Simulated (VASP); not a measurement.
```xyz
1
Lattice="-2.1447 2.1693 2.1025 2.1447 -2.1693 2.1025 2.1447 2.1693 -2.1025" Properties=species:S:1:pos:R:3 pbc="T T T"
Na     0.0000     0.0000     0.0000
```

The base run (VASP): PBE GGA, plane waves, VASP's PBE PAW potentials (set 64). Settings: 400 eV cut-off, 11×11×11 Γ-centred mesh, first-order Methfessel-Paxton smearing of 0.10 eV, potentials Na_pv.

One setting is varied; ΔE counts from the base run. The base run took about 10 core-seconds. Times come from single runs on busy shared machines, so they are rough: good to a factor of about 2.

Pressures at a finite cut-off, here 400 eV, hold a Pulay part, which wasn't tested here.

```json
[
 {"setting": "NBANDS = 4", "cost over the base run": "within a factor of 2", "electronic steps": "9", "bands": "4", "ΔE (meV/atom)": "0.0", "pressure (GPa)": "-0.56"},
 {"setting": "NBANDS = 5", "cost over the base run": "within a factor of 2", "electronic steps": "9", "bands": "5", "ΔE (meV/atom)": "0.0", "pressure (GPa)": "-0.57"},
 {"setting": "base run", "cost over the base run": "reference", "electronic steps": "9", "bands": "7", "ΔE (meV/atom)": "0.0", "pressure (GPa)": "-0.58"},
 {"setting": "NBANDS = 11", "cost over the base run": "within a factor of 2", "electronic steps": "9", "bands": "11", "ΔE (meV/atom)": "0.0", "pressure (GPa)": "-0.58"},
 {"setting": "NBANDS = 14", "cost over the base run": "within a factor of 2", "electronic steps": "9", "bands": "14", "ΔE (meV/atom)": "0.0", "pressure (GPa)": "-0.58"}
]
```

Left out are runs that failed, have no time on record or changed the cell.

The compound is Na in the bcc structure. The cell was not relaxed at this level, it is distorted from the ideal structure.
